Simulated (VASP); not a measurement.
# Ag4W4C3 (an interface model) in VASP: relaxation of the atoms with PBE

Aim: the relaxation of the atoms of Ag4W4C3 (an interface model) with PBE.

Everything below comes from runs of VASP 6.6.1. Logs are shortened: lines on timing, memory, paths and dates and some standing lists are left out, and cuts for length are marked.

## 1. The structure

The cell holds a interface, 11 atoms: a = 2.923 Å, b = 2.923 Å, c = 30.649 Å, α = 90.00°, β = 90.00°, γ = 120.00°.

The cell was built by a generator and needn't be a form met in nature.

## 2. Relaxation of the atoms, PBE

Input file INCAR:

```
ALGO = Normal
DIPOL = 0.5 0.5 0.464
EDIFF = 1E-6
EDIFFG = -0.02
ENCUT = 520
GGA = PE
IBRION = 2
IDIPOL = 3
ISIF = 2
ISMEAR = 1
KPAR = 4
LASPH = True
LCHARG = False
LDIPOL = True
LREAL = False
LWAVE = False
NELM = 120
NSW = 90
PREC = Accurate
SIGMA = 0.1
```

Input file KPOINTS:

```
k-points
0
Gamma
  13 13 1
```

Input file POSCAR:

```
Ag4W4C3
1.0
    1.4613884900      2.5311991400      0.0000000000
   -2.9227769700      0.0000000000      0.0000000000
    0.0000000000      0.0000000000     30.6490871400
W C Ag
4 3 4
Selective dynamics
Direct
    0.0000000000      0.0000000000      0.1957643900  F F F
    0.0000000000      0.0000000000      0.2888251500  T T T
    0.0000000000      0.0000000000      0.3818859000  T T T
    0.0000000000      0.0000000000      0.4749466600  T T T
    0.6666670000      0.3333330000      0.2422947700  T T T
    0.6666670000      0.3333330000      0.3353555300  T T T
    0.6666670000      0.3333330000      0.4284162800  T T T
    0.0000000000      0.0000000000      0.5728288600  T T T
    0.6666670000      0.3333330000      0.6499644400  T T T
    0.3333330000      0.6666670000      0.7271000200  T T T
    1.0000000000      0.0000000000      0.8042356100  T T T
```

Potentials or basis: VASP PAW PBE potentials, release 64 (W_sv, C, Ag).

The run is started by

```
cat potpaw_PBE.64/W_sv/POTCAR potpaw_PBE.64/C/POTCAR potpaw_PBE.64/Ag/POTCAR > POTCAR
mpirun -np 4 vasp_std > vasp.out
```

OUTCAR:

```text
EDIFF = 1E-6
   EDIFFG = -0.02
   ENCUT = 520
   GGA = PE
   IBRION = 2
   ISIF = 2
   ISMEAR = 1
   LASPH = True
   LREAL = False
   NELM = 120
   NSW = 90
   PREC = Accurate

 ion  position               nearest neighbor table
   1  0.000  0.000  0.196-   5 2.21   5 2.21   5 2.21   2 2.85
   2  0.000  0.000  0.289-   5 2.21   6 2.21   5 2.21   6 2.21   5 2.21   6 2.21   3 2.85   1 2.85

   3  0.000  0.000  0.382-   6 2.21   7 2.21   6 2.21   6 2.21   7 2.21   7 2.21   2 2.85   4 2.85

   4  0.000  0.000  0.475-   7 2.21   7 2.21   7 2.21   3 2.85   8 3.00
   5  0.667  0.333  0.242-   1 2.21   2 2.21   1 2.21   2 2.21   1 2.21   2 2.21
   6  0.667  0.333  0.335-   3 2.21   2 2.21   3 2.21   3 2.21   2 2.21   2 2.21
   7  0.667  0.333  0.428-   3 2.21   4 2.21   3 2.21   4 2.21   3 2.21   4 2.21
   8  0.000  0.000  0.573-   9 2.90   9 2.90   9 2.90   4 3.00
   9  0.667  0.333  0.650-  10 2.90   8 2.90  10 2.90   8 2.90   8 2.90  10 2.90
  10  0.333  0.667  0.727-   9 2.90   9 2.90  11 2.90  11 2.90  11 2.90   9 2.90
  11  0.000  0.000  0.804-  10 2.90  10 2.90  10 2.90

  LATTYP: Found a hexagonal cell.
 ALAT       =     2.9227770023
 C/A-ratio  =    10.4862899620

  Lattice vectors:

 A1 = (   1.4613884900,   2.5311991400,   0.0000000000)
 A2 = (  -2.9227769700,   0.0000000000,   0.0000000000)
 A3 = (   0.0000000000,   0.0000000000,  30.6490871400)

Analysis of symmetry for initial positions (statically):
=====================================================================
 Subroutine PRICEL returns:
 Original cell was already a primitive cell.

 Routine SETGRP: Setting up the symmetry group for a
 hexagonal supercell.

 Subroutine GETGRP returns: Found  6 space group operations
 (whereof  6 operations were pure point group operations)
 out of a pool of 24 trial point group operations.

The static configuration has the point symmetry C_3v.

Analysis of symmetry for dynamics (positions and initial velocities):
=====================================================================
 Subroutine PRICEL returns:
 Original cell was already a primitive cell.

 Routine SETGRP: Setting up the symmetry group for a
 hexagonal supercell.

 Subroutine GETGRP returns: Found  6 space group operations
 (whereof  6 operations were pure point group operations)
 out of a pool of 24 trial point group operations.

The dynamic configuration has the point symmetry C_3v.

Analysis of constrained symmetry for selective dynamics:
=====================================================================
 Subroutine PRICEL returns:
 Original cell was already a primitive cell.

 Routine SETGRP: Setting up the symmetry group for a
 hexagonal supercell.

 Subroutine GETGRP returns: Found  6 space group operations
 (whereof  6 operations were pure point group operations)
 out of a pool of 24 trial point group operations.

The constrained configuration has the point symmetry C_3v.

 Subroutine INISYM returns: Found  6 space group operations
 (whereof  6 operations are pure point group operations),
 and found     1 'primitive' translations

----------------------------------------------------------------------------------------

                                     Primitive cell

  volume of cell :     226.7459

  direct lattice vectors                    reciprocal lattice vectors
     1.461388490  2.531199140  0.000000000     0.000000000  0.395069666  0.000000000
    -2.922776970  0.000000000  0.000000000    -0.342140372  0.197534834  0.000000000
     0.000000000  0.000000000 30.649087140     0.000000000  0.000000000  0.032627399

  length of vectors
     2.922777002  2.922776970 30.649087140     0.395069666  0.395069671  0.032627399

  position of ions in fractional coordinates (direct lattice)
     0.000000000  0.000000000  0.195764390
     0.000000000  0.000000000  0.288825150
     0.000000000  0.000000000  0.381885900
     0.000000000  0.000000000  0.474946660
     0.666667000  0.333333000  0.242294770
     0.666667000  0.333333000  0.335355530
     0.666667000  0.333333000  0.428416280
     0.000000000  0.000000000  0.572828860
[... 50 lines left out ...]
  0.307692  0.000000  0.000000      6.000000
  0.384615  0.000000  0.000000      6.000000
[... 13 lines left out ...]
  0.384615  0.230769  0.000000      6.000000
  0.307692  0.307692  0.000000      6.000000
   k-points           NKPTS =     21   k-points in BZ     NKDIM =     21   number of bands    NBANDS=     67
   number of dos      NEDOS =    301   number of ions     NIONS =     11
   total plane-waves  NPLWV = 138240
   dimension x,y,z NGX =    24 NGY =   24 NGZ =  240
   dimension x,y,z NGXF=    48 NGYF=   48 NGZF=  480
   ions per type =               4   3   4
   NGX,Y,Z   is equivalent  to a cutoff of  13.65, 13.65, 13.02 a.u.
   NGXF,Y,Z  is equivalent  to a cutoff of  27.30, 27.30, 26.04 a.u.
 SYSTEM =  unknown system
   PREC   = accura    normal or accurate (medium, high low for compatibility)
   ISTART =      0    job   : 0-new  1-cont  2-samecut
   ICHARG =      2    charge: 1-file 2-atom 10-const
   ISPIN  =      1    spin polarized calculation?
   LNONCOLLINEAR =      F non collinear calculations
   LSORBIT =      F    spin-orbit coupling
   LASPH  =      T    aspherical Exc in radial PAW
   ENCUT  =  520.0 eV  38.22 Ry    6.18 a.u.   5.43  5.43 56.99*2*pi/ulx,y,z
   NELM   =    120;   NELMIN=  2; NELMDL= -5     # of ELM steps
   EDIFF  = 0.1E-05   stopping-criterion for ELM
   LREAL  =      F    real-space projection
   EDIFFG = -.2E-01   stopping-criterion for IOM
   NSW    =     90    number of steps for IOM
   IBRION =      2    ionic relax: 0-MD 1-quasi-New 2-CG
   NFREE  =      1    steps in history (QN), initial steepest desc. (CG)
   ISIF   =      2    stress and relaxation
   ISYM   =      2    0-nonsym 1-usesym 2-fastsym
   POTIM  = 0.5000    time-step for ionic-motion
   TEBEG  =    0.0;   TEEND  =   0.0 temperature during run
   PSTRESS=    0.0 pullay stress
   NELECT =     112.0000    total number of electrons
   NUPDOWN=      -1.0000    fix difference up-down
   EMIN   =  10.00;   EMAX   =-10.00  energy-range for DOS
   EFERMI =   0.00;   METHOD = LEGACY
   ISMEAR =     1;   SIGMA  =   0.10  broadening in eV -4-tet -1-fermi 0-gaus
   EFERMI_NEDOS =   21; number of points for ismear=-14 and -15
   IALGO  =     38    algorithm
   IMIX   =      4    mixing-type and parameters
     AMIX     =   0.40;   BMIX     =  1.00
     AMIX_MAG =   1.60;   BMIX_MAG =  1.00
  volume/ion in A,a.u.               =      20.61       139.11
  Fermi-wavevector in a.u.,A,eV,Ry     =   1.294099  2.445493 22.785588  1.674693
  Thomas-Fermi vector in A             =   2.425704
   LORBIT       =      0    0 simple, 1 ext, 2 COOP (PROOUT), +10 PAW based schemes
   GGA     = PE    functional components
   LHFCALC =     F    Hartree Fock is set to
   AEXX    =    0.0000 exact exchange contribution
   IVDW    =     0    specifies the selected vdW correction
   LEPSILON=     F    determine dielectric tensor
   LRPA    =     F    only Hartree local field effects (RPA)
 conjugate gradient relaxation of ions
 non-spin polarized calculation
 Methfessel and Paxton  Order N= 1 SIGMA  =   0.10
  energy-cutoff  :      520.00
  volume of cell :      226.75
 maximum number of plane-waves:      6215
 NGX is ok and might be reduce to    24
   NGX = 11   NGY = 11   NGZ =113

--------------------------------------- Ionic step        1  -------------------------------------------

 number of electron     112.0000006 magnetization

 Free energy of the ion-electron system (eV)
  ---------------------------------------------------
  ext. energy  EPLUGINS =         0.00000000
  ---------------------------------------------------
  free energy    TOTEN  =       -88.03968421 eV

  energy without entropy =      -88.03729714  energy(sigma->0) =      -88.03888852

------------------------ aborting loop EDIFF was not reached (unconverged)  ----------------------------

  FORCE on cell =-STRESS in cart. coord.  units (eV):
  Direction    XX          YY          ZZ          XY          YZ          ZX
  --------------------------------------------------------------------------------------
  -------------------------------------------------------------------------------------
  Total       -7.6373229     -7.6373231     -7.3298150     -0.0000000      0.0000000     -0.0000000
  in kB      -53.9650026    -53.9650041    -51.7921646     -0.0000001      0.0000000     -0.0000000
  external PRESSURE =     -53.2407237 kB  Pullay stress =       0.0000000 kB
[... 116 lines left out ...]
  FREE ENERGIE OF THE ION-ELECTRON SYSTEM (eV)
  ---------------------------------------------------
  free  energy   TOTEN  =       -88.0218385256 eV

  energy  without entropy=      -88.0218535941  energy(sigma->0) =      -88.02184355

 dipolmoment           0.000000      0.000000      0.006685 electrons x Angstroem

 vacuum level on the upper side and lower side of the slab       (xc-potential included)        -0.790         0.000

[... ionic steps 4 to 31 ...]

--------------------------------------- Ionic step       32  -------------------------------------------

 number of electron     112.0000022 magnetization

------------------------ aborting loop because EDIFF is reached ----------------------------------------
[... 85 lines left out ...]
--------------------------------------- Ionic step       34  -------------------------------------------

 number of electron     112.0000022 magnetization

 dipolmoment           0.000000      0.000000     -0.024828 electrons x Angstroem

 Free energy of the ion-electron system (eV)
  ---------------------------------------------------
  ext. energy  EPLUGINS =         0.00000000
  ---------------------------------------------------
  free energy    TOTEN  =       -88.08327929 eV

  energy without entropy =      -88.08206611  energy(sigma->0) =      -88.08287489

 E-fermi :   4.9139     XC(G=0):  -9.2448

 val. band max:        4.8778705440   @ k =   0.1538   0.0000   0.0000
 cond. band min:       4.9442795755   @ k =   0.0769   0.0000   0.0000
 fundamental gap:      0.0664090315
 Fermi energy:         4.9139090925

 k-point     1 :       0.0000    0.0000    0.0000
  band No.  band energies     occupation
      1     -69.4873      2.00000
      2     -69.4580      2.00000
      3     -69.3270      2.00000
      4     -69.2614      2.00000
      5     -34.1346      2.00000
      6     -33.9097      2.00000
[... 1459 lines left out ...]
     66       9.2073      0.00000
     67       9.4327      0.00000

------------------------ aborting loop because EDIFF is reached ----------------------------------------

 vacuum level on the upper side and lower side of the slab       (xc-potential included)        -0.811        -0.026

  FORCE on cell =-STRESS in cart. coord.  units (eV):
  Direction    XX          YY          ZZ          XY          YZ          ZX
  --------------------------------------------------------------------------------------
  -------------------------------------------------------------------------------------
  Total       -5.1992774     -5.1992775      0.0360698     -0.0000000      0.0000000     -0.0000000
  in kB      -36.7378754    -36.7378764      0.2548680     -0.0000001      0.0000000     -0.0000000
  external PRESSURE =     -24.4069613 kB  Pullay stress =       0.0000000 kB
[... 26 lines left out ...]
  FREE ENERGIE OF THE ION-ELECTRON SYSTEM (eV)
  ---------------------------------------------------
  free  energy   TOTEN  =       -88.0832792873 eV

  energy  without entropy=      -88.0820661079  energy(sigma->0) =      -88.08287489

 reached required accuracy - stopping structural energy minimisation

 vacuum level on the upper side and lower side of the slab         8.693         9.488
```

It took 45 min on 4 MPI ranks of AMD EPYC 9R45 (Zen 5), shared host; peak memory 0.57 GiB.

Results:

```yaml
Free_energy: -88.0833 eV
Energy_gained_by_relaxing: 4.0 meV/atom
Ionic_steps: 34
Band_gap_on_the_k_mesh: none (metal or under the smearing width)
```

The path:
| step | energy change (eV) | largest force (eV/Å) | pressure (GPa) |
| --- | --- | --- | --- |
| 1 | 0.0000 | 1.1797 | -5.32 |
| 2 | 0.0178 | 0.6040 | -3.47 |
| 3 | 0.0178 | 0.6048 | -3.47 |
| 4 | 0.0033 | 0.3826 | -3.64 |
| 5 | 0.0027 | 0.3316 | -3.67 |
| 6 | -0.0077 | 0.2206 | -3.81 |
| 7 | -0.0089 | 0.2534 | -3.86 |
| 8 | -0.0171 | 0.3007 | -3.80 |
| 9 | -0.0187 | 0.3903 | -3.74 |
| 10 | -0.0240 | 0.3956 | -3.63 |
| 11 | -0.0240 | 0.3964 | -3.63 |
| 12 | -0.0265 | 0.3627 | -3.57 |
| 13 | -0.0268 | 0.3450 | -3.54 |
| 14 | -0.0292 | 0.2689 | -3.45 |
| 15 | -0.0307 | 0.1401 | -3.30 |
| 16 | -0.0322 | 0.0892 | -3.27 |
| 17 | -0.0324 | 0.1455 | -3.25 |
| 18 | -0.0334 | 0.1083 | -3.19 |
| 19 | -0.0353 | 0.0908 | -3.00 |
| 20 | -0.0351 | 0.2247 | -2.62 |
| 21 | -0.0359 | 0.1027 | -2.84 |
| 22 | -0.0372 | 0.0775 | -2.76 |
| 23 | -0.0374 | 0.1642 | -2.72 |
| 24 | -0.0389 | 0.1076 | -2.66 |
| 25 | -0.0402 | 0.1483 | -2.55 |
| 26 | -0.0415 | 0.0716 | -2.46 |
| 27 | -0.0415 | 0.0736 | -2.46 |
| 28 | -0.0423 | 0.0623 | -2.45 |
| 29 | -0.0428 | 0.0729 | -2.43 |
| 30 | -0.0428 | 0.0795 | -2.42 |
| 31 | -0.0434 | 0.0481 | -2.46 |
| 32 | -0.0434 | 0.0533 | -2.46 |
| 33 | -0.0436 | 0.0262 | -2.44 |
| 34 | -0.0436 | 0.0166 | -2.44 |

Final structure:
```
CELL_PARAMETERS angstrom
1.46139 2.53120 0.00000
-2.92278 0.00000 0.00000
0.00000 0.00000 30.64909
ATOMIC_POSITIONS crystal
W 0.00000 0.00000 0.19576
W 0.00000 0.00000 0.28720
W 0.00000 0.00000 0.38023
W 0.00000 0.00000 0.47195
C 0.66667 0.33333 0.24009
C 0.66667 0.33333 0.33369
C 0.66667 0.33333 0.42742
Ag 0.00000 0.00000 0.56370
Ag 0.66667 0.33333 0.64283
Ag 0.33333 0.66667 0.72081
Ag 0.00000 0.00000 0.79877
```

The run has no spin-orbit coupling, so splittings on W are missing.
